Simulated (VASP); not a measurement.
A cell of Be (hcp) near equilibrium:

```
CELL_PARAMETERS angstrom
      1.13335    -1.96302     0.00000
      1.13335     1.96302     0.00000
      0.00000     0.00000     3.55749
ATOMIC_POSITIONS crystal
  Be 0.33333 0.66667 0.25000
  Be 0.66667 0.33333 0.75000
```

Calculation: PBE GGA, VASP's PBE PAW potentials (set 64) (plane waves; VASP 6.6.1).

| run | ΔE (meV/atom) | σxx | σyy | σzz | largest shear component, with its sign (GPa) | largest force (eV/Å) |
|---|---|---|---|---|---|---|
| as it is | 0.0 | -0.90 | -0.90 | 1.90 | 0.00 | 0.000 |
| after one change | 0.6 | -1.56 | -0.24 | 1.94 | 0.00 | 0.092 |
Stress is in GPa, positive when the cell is compressed.

**Question.** Name the change that produced these shifts.
A. atom 1 (Be) moved by -0.025 Å along y
B. isotropic strain of +0.5 %
C. isotropic strain of +1.0 %
D. uniaxial strain of -1.5 % along x

**Answer.** A, atom 1 (Be) moved by -0.025 Å along y

The compound is Be in the hcp structure.
